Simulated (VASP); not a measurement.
A convergence study with VASP on CoSi₂ (space group no. 225 when undisturbed): the number of bands (NBANDS) is varied, all else stays as given below, so the limit is that of these other settings. One atom is moved off its site, so that forces are finite.

```
CELL_PARAMETERS angstrom
      0.00000     2.67196     2.67196
      2.67196     0.00000     2.67196
      2.67196     2.67196     0.00000
ATOMIC_POSITIONS crystal
  Co 0.00936 0.00936 0.99064
  Si 0.25000 0.25000 0.25000
  Si 0.75000 0.75000 0.75000
```

These are PBEsol GGA, VASP's PBE PAW potentials (set 64) (plane waves; VASP) values and carry that method's errors. The last row used: 300 eV cut-off, 11×11×11 Γ-centred mesh, Fermi-Dirac smearing of 0.10 eV, potentials Co Si.

| setting | pressure (GPa) | irreducible k-points |
|---|---|---|
| NBANDS = 9 | -3.20 | 126 |
| NBANDS = 10 | -3.20 | 126 |
| NBANDS = 11 | -3.14 | 126 |
| NBANDS = 12 | -3.16 | 126 |
| NBANDS = 13 | -3.16 | 126 |
| NBANDS = 15 | -3.26 | 126 |
| NBANDS = 19 | -3.25 | 126 |
| NBANDS = 25 | -3.19 | 126 |
| NBANDS = 41 | -3.22 | 126 |

VASP warned of too few bands at NBANDS = 9. The pressure scatters between -3.14 and -3.26 GPa with no trend in the number of bands, so the small differences between rows are numerical noise and not a convergence with NBANDS.

Left out are rungs that failed or repeat a setting and relaxations that didn't move; long series are thinned to 24 rows.

The structure is a typed CoSi2 crystal (space group no. 225). The cell was not relaxed at this level, it is distorted from the ideal structure. The run is not spin-polarised, so no magnetic state was tried. The electron count is odd and the run is not spin-polarised, which forces a metal.
